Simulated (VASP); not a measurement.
These are modified Becke-Johnson potential (mBJ) with spin-orbit coupling, VASP's PBE PAW potentials (set 64) (plane waves; VASP 6.6.1) values and carry that method's errors.

VASP ran on this input.

**POSCAR**
```
In4P4
1
    5.9548575648     0.0000000000     0.0000000000
    0.0000000000     5.9548575648     0.0000000000
    0.0000000000     0.0000000000     5.9548575648
In P
4 4
Direct
  0.0000000000   0.0000000000   0.0000000000
  0.5000000000   0.5000000000   0.0000000000
  0.5000000000   0.0000000000   0.5000000000
  0.0000000000   0.5000000000   0.5000000000
  0.2500000000   0.2500000000   0.2500000000
  0.7500000000   0.7500000000   0.2500000000
  0.7500000000   0.2500000000   0.7500000000
  0.2500000000   0.7500000000   0.7500000000
```

INCAR:
```
ALGO=Normal
EDIFF=1E-6
ENCUT=400
GGA_COMPAT=F
ISIF=0
ISMEAR=0
LASPH=T
LCHARG=F
LMAXMIX=4
LMIXTAU=T
LREAL=F
LSORBIT=T
LWAVE=F
MAGMOM=24*0
METAGGA=MBJ
NELM=200
PREC=Accurate
SIGMA=0.05
SYSTEM=In4P4
```

**KPOINTS**
```
Automatic
0
Gamma
4 4 4
```

POTCAR, in this order: In_d P (PBE.64 set). Program: vasp_ncl. Read from the step before: WAVECAR.

The resulting files:

### OUTCAR
```
 ion  position               nearest neighbor table
   1  0.000  0.000  0.000-   5 2.58   6 2.58   7 2.58   8 2.58
   2  0.500  0.500  0.000-   5 2.58   6 2.58   7 2.58   8 2.58
   3  0.500  0.000  0.500-   5 2.58   6 2.58   7 2.58   8 2.58
   4  0.000  0.500  0.500-   5 2.58   6 2.58   7 2.58   8 2.58
   5  0.250  0.250  0.250-   1 2.58   2 2.58   3 2.58   4 2.58
   6  0.750  0.750  0.250-   1 2.58   2 2.58   3 2.58   4 2.58
   7  0.750  0.250  0.750-   1 2.58   2 2.58   3 2.58   4 2.58
   8  0.250  0.750  0.750-   1 2.58   2 2.58   3 2.58   4 2.58
  LATTYP: Found a simple cubic cell.
 ALAT       =     5.9548575648
 Subroutine PRICEL returns following result:
  LATTYP: Found a face centered cubic cell.
 ALAT       =     5.9548575648
 Subroutine GETGRP returns: Found 24 space group operations
The static configuration has the point symmetry T_d .
The dynamic configuration has the point symmetry T_d .
The overall configuration has the point symmetry T_d .
 Subroutine INISYM returns: Found 24 space group operations
 Subroutine IBZKPT returns following result:
 Found     11 irreducible k-points:

 Following reciprocal coordinates:
            Coordinates               Weight
  0.000000  0.000000  0.000000      1.000000
  0.250000  0.000000  0.000000      6.000000
  0.500000  0.000000  0.000000      3.000000
  0.250000  0.250000  0.000000     12.000000
  0.500000  0.250000  0.000000     12.000000
  0.500000  0.500000  0.000000      3.000000
  0.250000  0.250000  0.250000      4.000000
 -0.250000 -0.250000 -0.250000      4.000000
  0.500000  0.250000  0.250000     12.000000
  0.500000  0.500000  0.250000      6.000000
  0.500000  0.500000  0.500000      1.000000
   k-points           NKPTS =     11   k-points in BZ     NKDIM =     11   number of bands    NBANDS=     86
   number of dos      NEDOS =    301   number of ions     NIONS =      8
   total plane-waves  NPLWV =  64000
   dimension x,y,z NGX =    40 NGY =   40 NGZ =   40
   dimension x,y,z NGXF=    80 NGYF=   80 NGZF=   80
...
```

**OSZICAR**
```
       N       E                     dE             d eps       ncg     rms          rms(c)
DAV:   1     0.123155810603E+04    0.12316E+04   -0.27786E+00  2558   0.144E+01    0.312E+00
DAV:   2     0.123063611219E+04   -0.92199E+00   -0.71370E+00  1892   0.166E+01    0.662E+00
DAV:   3     0.123094256546E+04    0.30645E+00   -0.30343E-01  2100   0.315E+00    0.604E+00
DAV:   4     0.123090165190E+04   -0.40914E-01   -0.19700E-02  2688   0.520E-01    0.636E+00
DAV:   5     0.123090446221E+04    0.28103E-02   -0.69698E-04  2836   0.107E-01    0.634E+00
DAV:   6     0.123088513838E+04   -0.19324E-01   -0.14657E-04  2290   0.656E-02    0.636E+00
DAV:   7     0.123327990913E+04    0.23948E+01   -0.26196E-01  2364   0.520E+00    0.729E+00
DAV:   8     0.123296285054E+04   -0.31706E+00   -0.12243E-01  2202   0.303E+00    0.658E+00
DAV:   9     0.123324118127E+04    0.27833E+00   -0.16559E-02  2016   0.698E-01    0.663E+00
DAV:  10     0.123349881270E+04    0.25763E+00   -0.57591E-03  2094   0.274E-01    0.649E+00
DAV:  11     0.123369819723E+04    0.19938E+00   -0.11230E-02  2236   0.658E-01    0.531E+00
DAV:  12     0.123406632164E+04    0.36812E+00   -0.12858E-02  2482   0.551E-01    0.394E+00
DAV:  13     0.123417185741E+04    0.10554E+00   -0.24057E-03  2124   0.301E-01    0.324E+00
DAV:  14     0.123424939633E+04    0.77539E-01   -0.18075E-03  2060   0.273E-01    0.195E+00
DAV:  15     0.123429816982E+04    0.48773E-01   -0.59416E-04  2812   0.134E-01    0.166E+00
DAV:  16     0.123430974797E+04    0.11578E-01   -0.14593E-04  2392   0.115E-01    0.138E+00
DAV:  17     0.123432505549E+04    0.15308E-01   -0.24531E-03  2510   0.563E-01    0.915E-01
DAV:  18     0.123434521572E+04    0.20160E-01   -0.10323E-03  1972   0.172E-01    0.103E+00
DAV:  19     0.123430739301E+04   -0.37823E-01   -0.84792E-04  2134   0.124E-01    0.862E-01
DAV:  20     0.123427375997E+04   -0.33633E-01   -0.72852E-04  1980   0.153E-01    0.407E-01
DAV:  21     0.123426375560E+04   -0.10004E-01   -0.20492E-04  2220   0.622E-02    0.337E-01
DAV:  22     0.123426086384E+04   -0.28918E-02   -0.72184E-05  2174   0.842E-02    0.183E-01
DAV:  23     0.123425117717E+04   -0.96867E-02   -0.24705E-05  2310   0.397E-02    0.402E-02
DAV:  24     0.123424534210E+04   -0.58351E-02   -0.10712E-05  1574   0.171E-02    0.173E-02
DAV:  25     0.123424328395E+04   -0.20582E-02   -0.24697E-06  1614   0.902E-03    0.190E-02
DAV:  26     0.123424327413E+04   -0.98135E-05   -0.43357E-07  1170   0.395E-03    0.157E-02
DAV:  27     0.123424458524E+04    0.13111E-02   -0.62933E-07  1090   0.494E-03    0.770E-03
DAV:  28     0.123424525084E+04    0.66560E-03   -0.40976E-07  1066   0.281E-03    0.424E-03
DAV:  29     0.123424544388E+04    0.19304E-03   -0.34976E-07  1054   0.271E-03    0.823E-04
DAV:  30     0.123424554813E+04    0.10425E-03   -0.22880E-07  1054   0.232E-03    0.957E-04
DAV:  31     0.123424549268E+04   -0.55449E-04   -0.65937E-08  1054   0.167E-03    0.887E-04
DAV:  32     0.123424547639E+04   -0.16293E-04   -0.17726E-08  1054   0.100E-03    0.893E-04
DAV:  33     0.123424547615E+04   -0.24249E-06   -0.86556E-09  1054   0.541E-04
   1 F= 0.12342455E+04 E0= 0.12342455E+04  d E =-.438213E-15  mag=     0.0000    -0.0000    -0.0000
```

**OUTCAR**
```
------------------------ aborting loop because EDIFF is reached ----------------------------------------
  volume of cell :      211.16
      direct lattice vectors                 reciprocal lattice vectors
     5.954857565  0.000000000  0.000000000     0.167930129  0.000000000  0.000000000
     0.000000000  5.954857565  0.000000000     0.000000000  0.167930129  0.000000000
     0.000000000  0.000000000  5.954857565     0.000000000  0.000000000  0.167930129
  FREE ENERGIE OF THE ION-ELECTRON SYSTEM (eV)
  ---------------------------------------------------
  free  energy   TOTEN  =      1234.2454761463 eV

  energy  without entropy=     1234.2454761463  energy(sigma->0) =     1234.24547615

     CMBJ =    1.0000

     CMBJA=   -0.0120

     CMBJB=    1.0230

     CMBJE=    0.5000

    CMBJ =    1.2203

 Ion:    1  E_soc:     -0.0643420

 Ion:    2  E_soc:     -0.0643420

 Ion:    3  E_soc:     -0.0643420

 Ion:    4  E_soc:     -0.0643420

 Ion:    5  E_soc:     -0.0010492

 Ion:    6  E_soc:     -0.0010492

 Ion:    7  E_soc:     -0.0010492

 Ion:    8  E_soc:     -0.0010492
```
(Selected blocks of OUTCAR.)

### OUTCAR
```
 val. band max:        4.6071379583   @ k =   0.0000   0.0000   0.0000

 cond. band min:       5.9866510992   @ k =   0.0000   0.0000   0.0000


 Fermi energy:         4.8732671577

 k-point     1 :       0.0000    0.0000    0.0000
  band No.  band energies     occupation
      1     -10.3259      1.00000
      2     -10.3259      1.00000
      3     -10.3259      1.00000
      4     -10.3259      1.00000
      5     -10.3259      1.00000
      6     -10.3259      1.00000
      7     -10.2850      1.00000
      8     -10.2850      1.00000
      9     -10.2850      1.00000
     10     -10.2850      1.00000
     11     -10.2474      1.00000
     12     -10.2474      1.00000
     13     -10.2474      1.00000
     14     -10.2474      1.00000
     15     -10.2474      1.00000
     16     -10.2474      1.00000
     17      -9.5095      1.00000
     18      -9.5095      1.00000
     19      -9.5095      1.00000
     20      -9.5095      1.00000
     21      -9.5095      1.00000
     22      -9.5095      1.00000
     23      -9.4919      1.00000
     24      -9.4919      1.00000
     25      -9.3832      1.00000
     26      -9.3832      1.00000
     27      -9.3832      1.00000
     28      -9.3832      1.00000
     29      -9.3775      1.00000
     30      -9.3775      1.00000
     31      -9.3775      1.00000
     32      -9.3775      1.00000
     33      -9.3775      1.00000
     34      -9.3775      1.00000
     35      -9.3562      1.00000
     36      -9.3562      1.00000
     37      -9.3562      1.00000
     38      -9.3562      1.00000
     39      -9.3562      1.00000
     40      -9.3562      1.00000
     41      -6.4054      1.00000
     42      -6.4054      1.00000
     43      -4.3325      1.00000
     44      -4.3325      1.00000
     45      -4.3325      1.00000
     46      -4.3325      1.00000
     47      -4.3325      1.00000
     48      -4.3325      1.00000
     49      -0.5824      1.00000
     50      -0.5824      1.00000
     51      -0.5824      1.00000
...
```

mBJ is a potential without an energy functional, so only the levels count.

The cell is a supercell. The cell's shape comes from a PBE relaxation.
